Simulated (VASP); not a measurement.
# AlCr4FeSb2Pt2F5 (an interface model) in VASP: single point with PBE

Aim: the single point of AlCr4FeSb2Pt2F5 (an interface model) with PBE.

All numbers are computed with VASP 6.6.1; they aren't measurements. Logs are shortened: lines on timing, memory, paths and dates and some standing lists are left out, and cuts for length are marked.

## (1) The structure

The cell holds a interface, 15 atoms: a = 5.738 Å, b = 3.472 Å, c = 11.163 Å, α = 89.85°, β = 90.14°, γ = 107.67°.

The cell was built by a generator and needn't be a form met in nature.

## (2) Single point, PBE

The input, INCAR:

```
  PREC = Accurate
  ENCUT = 520
  EDIFF = 1E-7
  ISMEAR = -1
  SIGMA = 0.1
  LREAL = Auto
  LASPH = True
  NELM = 100
  ALGO = Fast
  ISIF = 2
  LWAVE = False
  LCHARG = True
  GGA = PE
  LELF = True
  LVHAR = True
  NBANDS = 75
```

The input, KPOINTS:

```
Automatic mesh
0
Gamma
  4 5 2
  0 0 0.5
```

The input, POSCAR:

```
AlCr4FeSb2Pt2F5
1.0
    5.7379710000      0.0135390000     -0.0069920000
   -1.0614290000      3.3058640000      0.0044520000
   -0.0135830000      0.0106180000     11.1627780000
Fe Al F Cr Sb Pt
1 1 5 4 2 2
Direct
    0.7225730000      0.6181350000      0.2208430000
    0.1341300000      0.3477250000      0.0396850000
    0.4196820000      0.4781100000      0.1269510000
    0.0251430000      0.7783430000      0.3093790000
    0.1262340000      0.8205490000      0.0448840000
    0.8937160000      0.2121940000      0.1427120000
    0.5498190000      0.0499100000      0.2915480000
    0.6196220000      0.7637630000      0.3966920000
    0.5410680000      0.2419970000      0.7111950000
    0.1262200000      0.5230510000      0.5582210000
    0.0421580000      0.0010840000      0.8685860000
    0.3742840000      0.1428450000      0.4766380000
    0.2925510000      0.6061460000      0.7923370000
    0.8228590000      0.8705040000      0.6361820000
    0.7620460000      0.3410320000      0.9397790000
```

Potentials or basis: VASP PAW PBE potentials, release 64 (Fe, Al, F, Cr_pv, Sb, Pt).

Launch:

```console
$ cat potpaw_PBE.64/Fe/POTCAR potpaw_PBE.64/Al/POTCAR potpaw_PBE.64/F/POTCAR potpaw_PBE.64/Cr_pv/POTCAR potpaw_PBE.64/Sb/POTCAR potpaw_PBE.64/Pt/POTCAR > POTCAR
$ mpirun -np 1 vasp_std > vasp.out
```

OUTCAR:

```text
PREC = Accurate
   ENCUT = 520
   EDIFF = 1E-7
   ISMEAR = -1
   LREAL = Auto
   LASPH = True
   NELM = 100
   ISIF = 2
   GGA = PE

 ion  position               nearest neighbor table
   1  0.723  0.618  0.221-   4 1.93   3 1.96   7 2.08   6 2.14   8 2.16   6 2.18   7 2.18
   2  0.134  0.348  0.040-   5 1.66   6 1.75   5 1.82   3 1.84  11 2.24  15 2.40  13 2.96  11 3.13

   3  0.420  0.478  0.127-   2 1.84   1 1.96
   4  0.025  0.778  0.309-   1 1.93   8 2.51  12 2.75
   5  0.126  0.821  0.045-   2 1.66   2 1.82  11 2.16  15 2.53
   6  0.894  0.212  0.143-   2 1.75   1 2.14   1 2.18  15 2.47
   7  0.550  0.050  0.292-   8 1.66   1 2.08   1 2.18  12 2.37
   8  0.620  0.764  0.397-   7 1.66   1 2.16  12 2.36  12 2.38   4 2.51  14 2.89
   9  0.541  0.242  0.711-  13 2.36  13 2.41  14 2.44  14 2.50  12 2.77  15 2.82
  10  0.126  0.523  0.558-  12 2.37  12 2.40  14 2.55  14 2.56  13 2.77
  11  0.042  0.001  0.869-   5 2.16   2 2.24  13 2.32  15 2.40  13 2.42  15 2.50  14 2.86   2 3.13

  12  0.374  0.143  0.477-   8 2.36   7 2.37  10 2.37   8 2.38  10 2.40   4 2.75   9 2.77  14 3.48
                            14 3.50  14 3.50
  13  0.293  0.606  0.792-  11 2.32   9 2.36   9 2.41  11 2.42  10 2.77   2 2.96  15 3.34  14 3.39
                            15 3.51  15 3.51  14 3.55  14 3.56
  14  0.823  0.871  0.636-   9 2.44   9 2.50  10 2.55  10 2.56  11 2.86   8 2.89  13 3.39  12 3.48
                            12 3.50  12 3.50  13 3.55  13 3.56
  15  0.762  0.341  0.940-   2 2.40  11 2.40   6 2.47  11 2.50   5 2.53   9 2.82  13 3.34  13 3.51
                            13 3.51

  LATTYP: Found a triclinic cell.
 ALAT       =     3.4720869990
 B/A-ratio  =     2.1737351242
 C/A-ratio  =     3.2150091046
 COS(alpha) =     0.0005054745
 COS(beta)  =     0.0025598657
 COS(gamma) =     0.6893685296

  Lattice vectors:

 A1 = (   1.0614290000,  -3.3058640000,  -0.0044520000)
 A2 = (  -3.6151130000,  -6.6252670000,  -0.0019120000)
 A3 = (   0.0135830000,  -0.0106180000, -11.1627780000)

Analysis of symmetry for initial positions (statically):
=====================================================================
 Subroutine PRICEL returns:
 Original cell was already a primitive cell.

 Routine SETGRP: Setting up the symmetry group for a
 triclinic supercell.

 Subroutine GETGRP returns: Found  1 space group operations
 (whereof  1 operations were pure point group operations)
 out of a pool of  2 trial point group operations.

The static configuration has the point symmetry C_1 .

Analysis of symmetry for dynamics (positions and initial velocities):
=====================================================================
 Subroutine PRICEL returns:
 Original cell was already a primitive cell.

 Routine SETGRP: Setting up the symmetry group for a
 triclinic supercell.

 Subroutine GETGRP returns: Found  1 space group operations
 (whereof  1 operations were pure point group operations)
 out of a pool of  2 trial point group operations.

The dynamic configuration has the point symmetry C_1 .

 Subroutine INISYM returns: Found  1 space group operations
 (whereof  1 operations are pure point group operations),
 and found     1 'primitive' translations

----------------------------------------------------------------------------------------

                                     Primitive cell

  volume of cell :     211.9061

  direct lattice vectors                    reciprocal lattice vectors
     5.737971000  0.013539000 -0.006992000     0.174145895  0.055913612  0.000158718
    -1.061429000  3.305864000  0.004452000    -0.000713557  0.302264066 -0.000288381
    -0.013583000  0.010618000 11.162778000     0.000109364 -0.000085528  0.089583650

  length of vectors
     5.737991233  3.472086999 11.162791314     0.182902023  0.302265046  0.089583757

  position of ions in fractional coordinates (direct lattice)
     0.722573000  0.618135000  0.220843000
     0.134130000  0.347725000  0.039685000
     0.419682000  0.478110000  0.126951000
     0.025143000  0.778343000  0.309379000
     0.126234000  0.820549000  0.044884000
     0.893716000  0.212194000  0.142712000
     0.549819000  0.049910000  0.291548000
     0.619622000  0.763763000  0.396692000
     0.541068000  0.241997000  0.711195000
     0.126220000  0.523051000  0.558221000
     0.042158000  0.001084000  0.868586000
     0.374284000  0.142845000  0.476638000
     0.292551000  0.606146000  0.792337000
     0.822859000  0.870504000  0.636182000
     0.762046000  0.341032000  0.939779000

  ion indices of the primitive-cell ions
   primitive index   ion index
                 1           1
                 2           2
                 3           3
                 4           4
                 5           5
                 6           6
                 7           7
                 8           8
                 9           9
                10          10
                11          11
                12          12
                13          13
                14          14
                15          15

----------------------------------------------------------------------------------------

 KPOINTS: Automatic mesh

Automatic generation of k-mesh.
 Grid dimensions read from file:
 generate k-points for:    4    5    2

 Generating k-lattice:

  Cartesian coordinates                     Fractional coordinates (reciprocal lattice)
     0.043536474  0.013978403  0.000039679     0.250000000 -0.000000000 -0.000000000
    -0.000142711  0.060452813 -0.000057676    -0.000000000  0.200000000  0.000000000
     0.000054682 -0.000042764  0.044791825    -0.000000000  0.000000000  0.500000000

  Length of vectors
     0.045725506  0.060453009  0.044791879

  Shift w.r.t. Gamma in fractional coordinates (k-lattice)
     0.000000000  0.000000000  0.500000000

 Subroutine IBZKPT returns following result:
 ===========================================

 Found     20 irreducible k-points:

 Following reciprocal coordinates:
            Coordinates               Weight
  0.000000 -0.000000  0.250000      2.000000
  0.250000 -0.000000  0.250000      2.000000
  0.500000 -0.000000  0.250000      2.000000
 -0.250000  0.000000  0.250000      2.000000
 -0.000000  0.200000  0.250000      2.000000
  0.250000  0.200000  0.250000      2.000000
[... 12 lines left out ...]
  0.500000 -0.200000  0.250000      2.000000
 -0.250000 -0.200000  0.250000      2.000000
   k-points           NKPTS =     20   k-points in BZ     NKDIM =     20   number of bands    NBANDS=     75
   number of dos      NEDOS =    301   number of ions     NIONS =     15
   total plane-waves  NPLWV = 112896
   dimension x,y,z NGX =    48 NGY =   28 NGZ =   84
   dimension x,y,z NGXF=    96 NGYF=   56 NGZF=  168
   ions per type =               1   1   5   4   2   2
   NGX,Y,Z   is equivalent  to a cutoff of  13.91, 13.41, 12.51 a.u.
   NGXF,Y,Z  is equivalent  to a cutoff of  27.81, 26.81, 25.02 a.u.
 SYSTEM =  unknown system
   PREC   = accura    normal or accurate (medium, high low for compatibility)
   ISTART =      0    job   : 0-new  1-cont  2-samecut
   ICHARG =      2    charge: 1-file 2-atom 10-const
   ISPIN  =      1    spin polarized calculation?
   LNONCOLLINEAR =      F non collinear calculations
   LSORBIT =      F    spin-orbit coupling
   LASPH  =      T    aspherical Exc in radial PAW
   ENCUT  =  520.0 eV  38.22 Ry    6.18 a.u.  10.67  6.46 20.76*2*pi/ulx,y,z
   NELM   =    100;   NELMIN=  2; NELMDL= -5     # of ELM steps
   EDIFF  = 0.1E-06   stopping-criterion for ELM
   LREAL  =      T    real-space projection
   EDIFFG = 0.1E-05   stopping-criterion for IOM
   NSW    =      0    number of steps for IOM
   IBRION =     -1    ionic relax: 0-MD 1-quasi-New 2-CG
   NFREE  =      0    steps in history (QN), initial steepest desc. (CG)
   ISIF   =      2    stress and relaxation
   ISYM   =      2    0-nonsym 1-usesym 2-fastsym
   POTIM  = 0.5000    time-step for ionic-motion
   TEBEG  =    0.0;   TEEND  =   0.0 temperature during run
   PSTRESS=    0.0 pullay stress
   NELECT =     124.0000    total number of electrons
   NUPDOWN=      -1.0000    fix difference up-down
   EMIN   =  10.00;   EMAX   =-10.00  energy-range for DOS
   EFERMI =   0.00;   METHOD = LEGACY
   ISMEAR =    -1;   SIGMA  =   0.10  broadening in eV -4-tet -1-fermi 0-gaus
   EFERMI_NEDOS =   21; number of points for ismear=-14 and -15
   IALGO  =     68    algorithm
   IMIX   =      4    mixing-type and parameters
     AMIX     =   0.40;   BMIX     =  1.00
     AMIX_MAG =   1.60;   BMIX_MAG =  1.00
  volume/ion in A,a.u.               =      14.13        95.33
  Fermi-wavevector in a.u.,A,eV,Ry     =   1.369307  2.587615 25.510955  1.875002
  Thomas-Fermi vector in A             =   2.495194
   LORBIT       =      0    0 simple, 1 ext, 2 COOP (PROOUT), +10 PAW based schemes
   GGA     = PE    functional components
   LHFCALC =     F    Hartree Fock is set to
   AEXX    =    0.0000 exact exchange contribution
   IVDW    =     0    specifies the selected vdW correction
   LEPSILON=     F    determine dielectric tensor
   LRPA    =     F    only Hartree local field effects (RPA)
 non-spin polarized calculation
 RMM-DIIS sequential band-by-band and
  energy-cutoff  :      520.00
  volume of cell :      211.91
 maximum number of plane-waves:      5724
 NGX is ok and might be reduce to    48
   NGX = 21   NGY = 13   NGZ = 41

 number of electron     123.9999998 magnetization

 Free energy of the ion-electron system (eV)
  ---------------------------------------------------
  ext. energy  EPLUGINS =         0.00000000
  ---------------------------------------------------
  free energy    TOTEN  =       -81.76794226 eV

  energy without entropy =      -81.03425829  energy(sigma->0) =      -81.40110027

 E-fermi :   7.4571     XC(G=0): -11.2221

 val. band max:        7.4502979004   @ k =   0.0000  -0.4000   0.2500
 cond. band min:       7.4585348303   @ k =  -0.2500   0.4000   0.2500
 fundamental gap:      0.0082369300
 Fermi energy:         7.4571225100

 k-point     1 :       0.0000   -0.0000    0.2500
  band No.  band energies     occupation
      1     -36.3534      2.00000
      2     -35.8321      2.00000
      3     -35.7081      2.00000
      4     -35.6875      2.00000
      5     -35.6302      2.00000
      6     -35.6151      2.00000
[... 66 lines left out ...]
     73       8.8743      0.00000
     74       9.1078      0.00000

 k-point     2 :       0.2500   -0.0000    0.2500
  band No.  band energies     occupation
      1     -36.3534      2.00000
      2     -35.8321      2.00000
      3     -35.7080      2.00000
      4     -35.6876      2.00000
      5     -35.6308      2.00000
      6     -35.6144      2.00000
[... 66 lines left out ...]
     73       8.9301      0.00000
     74       9.2807      0.00000

 k-point     3 :       0.5000   -0.0000    0.2500
  band No.  band energies     occupation
      1     -36.3535      2.00000
      2     -35.8321      2.00000
      3     -35.7080      2.00000
      4     -35.6876      2.00000
      5     -35.6313      2.00000
      6     -35.6138      2.00000
[... 1298 lines left out ...]
     73       8.8137      0.00000
     74       9.5195      0.00000

 k-point    20 :      -0.2500   -0.2000    0.2500
  band No.  band energies     occupation
      1     -36.3562      2.00000
      2     -35.8313      2.00000
      3     -35.7071      2.00000
      4     -35.6944      2.00000
      5     -35.6362      2.00000
      6     -35.6239      2.00000
[... 66 lines left out ...]
     73       9.0923      0.00000
     74       9.5027      0.00000
 [bands above 74 left out]

------------------------ aborting loop because EDIFF is reached ----------------------------------------

  FORCE on cell =-STRESS in cart. coord.  units (eV):
  Direction    XX          YY          ZZ          XY          YZ          ZX
  --------------------------------------------------------------------------------------
  -------------------------------------------------------------------------------------
  Total       20.2110563     40.9301235     21.5319529     -9.2791005     -4.1885557     -8.9290934
  in kB      152.8115294    309.4640216    162.7985494    -70.1573197    -31.6687853    -67.5109901
  external PRESSURE =     208.3580335 kB  Pullay stress =       0.0000000 kB

 VOLUME and BASIS-vectors are now :
 -----------------------------------------------------------------------------
  energy-cutoff  :      520.00
  volume of cell :      211.91
      direct lattice vectors                 reciprocal lattice vectors
     5.737971000  0.013539000 -0.006992000     0.174145895  0.055913612  0.000158718
    -1.061429000  3.305864000  0.004452000    -0.000713557  0.302264066 -0.000288381
    -0.013583000  0.010618000 11.162778000     0.000109364 -0.000085528  0.089583650

 POSITION                                       TOTAL-FORCE (eV/Angst)
 -----------------------------------------------------------------------------------
      3.48700      2.05560      2.46292         0.098967     -0.005920      1.108847
      0.40001      1.15177      0.44361         3.106352     -0.364021      2.458680
      1.89892      1.58760      1.41632        -0.795859     -0.241859     -0.616615
     -0.68609      2.57672      3.45682        -0.717103     -0.266554      0.051673
     -0.14724      2.71481      0.50380         0.695040      3.240815      1.242411
      4.90095      0.71510      1.58776        -0.374806     -0.767988      1.586154
      3.09791      0.17554      3.25086        -2.294521      3.433467     -6.782765
      2.73930      2.53750      4.42725         6.031598     -2.359970      4.185480
      2.83811      0.81489      7.93621         2.097285      0.211645     -0.809412
      0.16148      1.73677      6.23274        -1.337617     -0.589972      1.941947
      0.22895      0.01338      9.69554        -2.272804     -2.827520     -1.889543
      1.98954      0.48235      5.31862        -1.113936      0.353884      1.405620
      1.02451      2.01621      8.84534         0.342391      1.258353     -0.483583
      3.78892      2.89566      7.09968         0.193900      0.011050     -0.355673
      3.99785      1.14770     10.48673        -3.658886     -1.085410     -3.043222
 -----------------------------------------------------------------------------------
    total drift:                                0.006447     -0.004949      0.009298

  FREE ENERGIE OF THE ION-ELECTRON SYSTEM (eV)
  ---------------------------------------------------
  free  energy   TOTEN  =       -81.7679422584 eV

  energy  without entropy=      -81.0342582867  energy(sigma->0) =      -81.40110027
```

Run time: 20 min. Hardware: 1 thread of Intel Xeon Platinum 8488C (Sapphire Rapids), shared host; peak memory 0.48 GiB.

What came out:

* Free energy: -81.7679 eV
* Pressure: 20.8 GPa
* Largest force: 7.941 eV/Å
* Band gap on the k mesh: none (metal or under the smearing width)

Forces in eV/Å, atoms in the order of the input:
```
Fe   0.099 -0.006  1.109
Al   3.106 -0.364  2.459
F   -0.796 -0.242 -0.617
F   -0.717 -0.267  0.052
F    0.695  3.241  1.242
F   -0.375 -0.768  1.586
F   -2.295  3.433 -6.783
Cr   6.032 -2.360  4.185
Cr   2.097  0.212 -0.809
Cr  -1.338 -0.590  1.942
Cr  -2.273 -2.828 -1.890
Sb  -1.114  0.354  1.406
Sb   0.342  1.258 -0.484
Pt   0.194  0.011 -0.356
Pt  -3.659 -1.085 -3.043
```

Stress tensor (GPa, compression positive):
```
15.28 -7.02 -6.75
-7.02 30.95 -3.17
-6.75 -3.17 16.28
```

Caveat: the k mesh is coarse (spacing up to 0.38 Å⁻¹), so the values aren't converged; so large a pressure means that the cell lies far from this level's equilibrium, or that cutoff or potentials fall short; the run has no spin polarisation; semilocal functionals often make such compounds metallic where correlation or magnetic order opens a gap, which also shifts bond lengths. Spin polarisation is off, so any magnetic state and its effect on volume and gap are missing.
